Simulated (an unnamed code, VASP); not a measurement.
**TiTlBr3: VASP beside the unnamed code**

Wanted: the spread between two codes on one cell, functional and k mesh. The cell is generated by rule, not measured, and may not be a known phase. The cell is taken from a series of runs on this material, whose earlier steps may have relaxed, scaled, displaced or heated it; both programs get it as it stands.

Calculated with the unnamed code; plane waves, with VASP 6.6.1 beside it; LDA.

The structure was built from a prototype and need not be the compound's stable phase.

## Step 1: The starting structure

The structure is cubic, space group Pm-3m (No. 221). Conventional cell: a = 5.465 Å, b = 5.465 Å, c = 5.465 Å, α = 90.00°, β = 90.00°, γ = 90.00°. Nearest to Tl lie 12 Br at 3.86 Å. Nearest to Ti lie 6 Br at 2.73 Å. Nearest to Br lie 2 Ti at 2.73 Å. Farther neighbours and most contacts between anions are not listed.

## Step 2: VASP: relaxation of cell and atoms, LDA

The relaxed volume is the usual yardstick between codes: in a stiff, nearly cubic crystal its relative difference is about their pressure difference at one cell divided by the bulk modulus.

Lines of VASP's logs that name or quote its potential files are left out.

The input, INCAR:

```
SYSTEM = TiTlBr3
ALGO = Normal
EDIFF = 1E-6
EDIFFG = -0.01
ENCUT = 600
IBRION = 2
ISIF = 3
ISMEAR = -1
LASPH = .TRUE.
LCHARG = .FALSE.
LREAL = .FALSE.
LWAVE = .FALSE.
NELM = 100
NSW = 100
PREC = Accurate
SIGMA = 0.02
```

The input, POSCAR:

```
TiTlBr3
1.0
    5.4648000000      0.0000000000      0.0000000000
    0.0000000000      5.4648000000      0.0000000000
    0.0000000000      0.0000000000      5.4648000000
Tl Ti Br
1 1 3
Direct
    0.0000000000      0.0000000000      0.0000000000
    0.5000000000      0.5000000000      0.5000000000
    0.5000000000      0.5000000000      0.0000000000
    0.5000000000      0.0000000000      0.5000000000
    0.0000000000      0.5000000000      0.5000000000
```

The input, KPOINTS:

```
k-points
0
G
  4 4 4
  0 0 0
```

The projector-augmented-wave data sets are Tl_d, Ti_sv and Br (LDA family, release 64).

Started as:

```bash
$ mpirun -np 1 vasp_std > vasp.out
```

Numbers of over 12 decimals in the logs are rounded to 6 here.

The program printed:

```text
[banner, memory and clock lines left out]
POSCAR found type information on POSCAR TlTiBr
 POSCAR found :  3 types and       5 ions
 LDA part: xc-table for (Slater(with rela. corr.)+CA(PZ))
 , standard interpolation
 POSCAR, INCAR and KPOINTS ok, starting setup
 FFT: planning ... GRIDC
 FFT: planning ... GRID_SOFT
 FFT: planning ... GRID
 WAVECAR not read
 entering main loop
N       E                     dE             d eps       ncg     rms          rms(c)
DAV:   1     0.422772538316E+03    0.42277E+03   -0.22956E+04   540   0.172E+03
DAV:   2     0.302328813713E+02   -0.39254E+03   -0.38405E+03   593   0.405E+02
DAV:   3    -0.199235617810E+02   -0.50156E+02   -0.48691E+02   851   0.117E+02
DAV:   4    -0.227773942992E+02   -0.28538E+01   -0.28379E+01   760   0.244E+01
DAV:   5    -0.229694997110E+02   -0.19211E+00   -0.19115E+00   826   0.453E+00    0.123E+01
DAV:   6    -0.230393677740E+02   -0.69868E-01   -0.59569E+01   765   0.274E+01    0.898E+00
DAV:   7    -0.212404146826E+02    0.17990E+01   -0.10049E+01   695   0.226E+01    0.299E+00
DAV:   8    -0.211919022680E+02    0.48512E-01   -0.47743E-01   670   0.285E+00    0.221E+00
DAV:   9    -0.210392982435E+02    0.15260E+00   -0.43184E-01   700   0.242E+00    0.994E-01
DAV:  10    -0.210294501378E+02    0.98481E-02   -0.88078E-02   698   0.981E-01    0.530E-01
DAV:  11    -0.210255913988E+02    0.38587E-02   -0.26322E-02   614   0.690E-01    0.114E-01
DAV:  12    -0.210254814966E+02    0.10990E-03   -0.21064E-03   800   0.186E-01    0.814E-02
DAV:  13    -0.210254976673E+02   -0.16171E-04   -0.31440E-04   656   0.808E-02    0.262E-02
DAV:  14    -0.210254897640E+02    0.79034E-05   -0.45303E-05   752   0.262E-02    0.154E-02
DAV:  15    -0.210254890926E+02    0.67139E-06   -0.44158E-06   550   0.114E-02
   1 F= -.21025489E+02 E0= -.21018904E+02  d E =-.210255E+02
[...]
2 F= -.21839689E+02 E0= -.21833058E+02  d E =-.814200E+00
[...]
3 F= -.21870303E+02 E0= -.21863412E+02  d E =-.844814E+00
[...]
4 F= -.21870331E+02 E0= -.21863399E+02  d E =-.844842E+00
       N       E                     dE             d eps       ncg     rms          rms(c)
DAV:   1    -0.218732053862E+02   -0.28743E-02   -0.59594E-02   565   0.201E+00    0.360E-01
DAV:   2    -0.218708759568E+02    0.23294E-02   -0.11814E-02   666   0.883E-01    0.105E-01
DAV:   3    -0.218704762923E+02    0.39966E-03   -0.17570E-03   648   0.291E-01    0.645E-02
DAV:   4    -0.218704142079E+02    0.62084E-04   -0.35762E-04   739   0.129E-01    0.381E-02
DAV:   5    -0.218704228916E+02   -0.86837E-05   -0.46265E-05   823   0.290E-02    0.174E-02
DAV:   6    -0.218704270288E+02   -0.41372E-05   -0.20080E-05   739   0.229E-02    0.518E-03
DAV:   7    -0.218704271126E+02   -0.83819E-07   -0.22940E-06   506   0.873E-03
   5 F= -.21870427E+02 E0= -.21863516E+02  d E =-.960727E-04
[... lines that VASP prints between these steps are left out, but for these:]
 ZBRENT: extrapolating
 ZBRENT: bracketing found
 ZBRENT: accuracy reached
 reached required accuracy - stopping structural energy minimisation
```

Parts of OUTCAR (step 2):

```text
 ion  position               nearest neighbor table
   1  0.000  0.000  0.000-
   2  0.500  0.500  0.500-   3 2.73   4 2.73   5 2.73   3 2.73   4 2.73   5 2.73
   3  0.500  0.500  0.000-   2 2.73   2 2.73
   4  0.500  0.000  0.500-   2 2.73   2 2.73
   5  0.000  0.500  0.500-   2 2.73   2 2.73

----------------------------------------------------------------------------------------

  volume of cell :     163.2010

  direct lattice vectors                    reciprocal lattice vectors
     5.464800000  0.000000000  0.000000000     0.182989313  0.000000000  0.000000000
     0.000000000  5.464800000  0.000000000     0.000000000  0.182989313  0.000000000
     0.000000000  0.000000000  5.464800000     0.000000000  0.000000000  0.182989313

 Following reciprocal coordinates:
            Coordinates               Weight
  0.000000  0.000000  0.000000      1.000000
  0.250000  0.000000  0.000000      6.000000
  0.500000  0.000000  0.000000      3.000000
  0.250000  0.250000  0.000000     12.000000
  0.500000  0.250000  0.000000     12.000000
  0.500000  0.500000  0.000000      3.000000
  0.250000  0.250000  0.250000      8.000000
  0.500000  0.250000  0.250000     12.000000
  0.500000  0.500000  0.250000      6.000000
  0.500000  0.500000  0.500000      1.000000
   k-points           NKPTS =     10   k-points in BZ     NKDIM =     10   number of bands    NBANDS=     27
   number of dos      NEDOS =    301   number of ions     NIONS =      5
   total plane-waves  NPLWV = 110592
   dimension x,y,z NGX =    48 NGY =   48 NGZ =   48
   dimension x,y,z NGXF=    96 NGYF=   96 NGZF=   96
   ions per type =               1   1   3
   NGX,Y,Z   is equivalent  to a cutoff of  14.60, 14.60, 14.60 a.u.
   NGXF,Y,Z  is equivalent  to a cutoff of  29.20, 29.20, 29.20 a.u.
 SYSTEM =  TiTlBr3
[...]
11      -6.9640      2.00000
     12      -6.9494      2.00000
     13      -1.9595      2.00000
     14      -0.9503      2.00000
     15      -0.3839      2.00000
     16      -0.3839      2.00000
     17       0.4231      2.00000
     18       0.4231      2.00000
     19       1.1668      2.00000
     20       1.8009      2.00000
     21       1.8009      2.00000
     22       2.0175      2.00000
     23       4.8274      2.00000
     24       5.6534      0.00121
     25       5.8944      0.00000
     26       6.0434      0.00000
     27       6.0434      0.00000

 k-point     4 :       0.2500    0.2500    0.0000
  band No.  band energies     occupation
      1     -51.5495      2.00000
      2     -28.2734      2.00000
      3     -28.2734      2.00000
      4     -28.2709      2.00000
      5     -11.6613      2.00000
      6     -11.0649      2.00000
      7     -11.0214      2.00000
      8      -6.9779      2.00000
      9      -6.9725      2.00000
     10      -6.9719      2.00000
     11      -6.9620      2.00000
     12      -6.9577      2.00000
     13      -2.0354      2.00000
     14      -0.8508      2.00000
     15      -0.5385      2.00000
     16      -0.5367      2.00000
     17       0.5773      2.00000
     18       0.9804      2.00000
     19       1.1000      2.00000
     20       1.3181      2.00000
     21       1.7312      2.00000
     22       1.8027      2.00000
     23       5.4333      1.94656
     24       5.4859      1.44900
     25       5.7514      0.00001
     26       6.1163      0.00000
     27       6.5831      0.00000

 k-point     5 :       0.5000    0.2500    0.0000
  band No.  band energies     occupation
      1     -51.5495      2.00000
      2     -28.2758      2.00000
      3     -28.2733      2.00000
      4     -28.2708      2.00000
      5     -11.4902      2.00000
      6     -11.1479      2.00000
      7     -11.0259      2.00000
      8      -6.9799      2.00000
      9      -6.9782      2.00000
     10      -6.9716      2.00000
     11      -6.9629      2.00000
     12      -6.9528      2.00000
     13      -2.1595      2.00000
     14      -1.3289      2.00000
     15      -0.3067      2.00000
     16      -0.2129      2.00000
     17       0.2699      2.00000
     18       0.5339      2.00000
     19       1.0779      2.00000
     20       1.2651      2.00000
     21       1.5571      2.00000
     22       1.9839      2.00000
     23       5.4706      1.69941
     24       6.0516      0.00000
     25       6.1403      0.00000
     26       6.2039      0.00000
     27       6.4599      0.00000

 k-point     6 :       0.5000    0.5000    0.0000
  band No.  band energies     occupation
      1     -51.5495      2.00000
      2     -28.2757      2.00000
      3     -28.2757      2.00000
      4     -28.2707      2.00000
      5     -11.3087      2.00000
      6     -11.1318      2.00000
      7     -11.1318      2.00000
      8      -6.9791      2.00000
      9      -6.9791      2.00000
     10      -6.9751      2.00000
     11      -6.9526      2.00000
     12      -6.9450      2.00000
     13      -2.3487      2.00000
     14      -1.6718      2.00000
     15      -0.1666      2.00000
     16       0.1244      2.00000
     17       0.4719      2.00000
     18       0.4719      2.00000
     19       0.6533      2.00000
     20       0.6533      2.00000
     21       1.0585      2.00000
     22       2.4810      2.00000
     23       6.0613      0.00000
     24       6.0613      0.00000
     25       6.1886      0.00000
     26       6.3514      0.00000
     27       6.4713      0.00000

------------------------ aborting loop because EDIFF is reached ----------------------------------------

  FORCE on cell =-STRESS in cart. coord.  units (eV):
  Direction    XX          YY          ZZ          XY          YZ          ZX
  --------------------------------------------------------------------------------------
  augment   132.39971   132.39971   132.39971    -0.00000    -0.00000    -0.00000
  -------------------------------------------------------------------------------------
  Total       -0.0085603     -0.0085603     -0.0085603      0.0000000      0.0000000     -0.0000000
  in kB       -0.1060915     -0.1060915     -0.1060915      0.0000000      0.0000000     -0.0000000
  external PRESSURE =      -0.1060915 kB  Pullay stress =       0.0000000 kB

 VOLUME and BASIS-vectors are now :
 -----------------------------------------------------------------------------
  energy-cutoff  :      600.00
  volume of cell :      129.28
      direct lattice vectors                 reciprocal lattice vectors
     5.056371248  0.000000000 -0.000000000     0.197770288  0.000000000 -0.000000000
    -0.000000000  5.056371248 -0.000000000    -0.000000000  0.197770288 -0.000000000
     0.000000000  0.000000000  5.056371248     0.000000000  0.000000000  0.197770288

 POSITION                                       TOTAL-FORCE (eV/Angst)
 -----------------------------------------------------------------------------------
      5.05637      5.05637      5.05637         0.000000      0.000000      0.000000
      2.52819      2.52819      2.52819         0.000000      0.000000      0.000000
      2.52819      2.52819      5.05637         0.000000     -0.000000      0.000000
      2.52819      5.05637      2.52819        -0.000000     -0.000000      0.000000
      5.05637      2.52819      2.52819        -0.000000     -0.000000      0.000000
 -----------------------------------------------------------------------------------
    total drift:                                0.000000     -0.000000     -0.000000

  FREE ENERGIE OF THE ION-ELECTRON SYSTEM (eV)
  ---------------------------------------------------
  free  energy   TOTEN  =       -21.8704271126 eV

  energy  without entropy=      -21.8566047935  energy(sigma->0) =      -21.86351595

 reached required accuracy - stopping structural energy minimisation

[... 4 further parts left out ...]
```

CONTCAR:

```
TiTlBr3
   1.00000000000000
     5.0563712482000511    0.0000000000000000   -0.0000000000000000
    -0.0000000000000000    5.0563712482000511   -0.0000000000000000
     0.0000000000000000    0.0000000000000000    5.0563712482000511
  Tl              Ti              Br
     1     1     3
Direct
     1.0000000000000000    1.0000000000000000    1.0000000000000000
     0.5000000000000000    0.5000000000000000    0.5000000000000000
     0.5000000000000000    0.5000000000000000    1.0000000000000000
     0.5000000000000000    1.0000000000000000    0.5000000000000000
     1.0000000000000000    0.5000000000000000    0.5000000000000000
```

This run has no spin polarisation, so a moment on Ti, if there is one, isn't seen.

(Continued in part 2 of 2.)

[Lines on the potential files, build, host, timing and source positions are cut from VASP's logs without a mark.]

[Logs are printed without paths, hosts, clocks, repeated set-up lines and the standing remarks that a program may print on its own settings, such as how far it seeks lower states.]

[Hosts, paths, dates, database ids (printed as entryN), source tags and the programs' standing remarks are cut or masked in the printed files.]

[VASP runs that did not converge can be left out without a line of their own.]
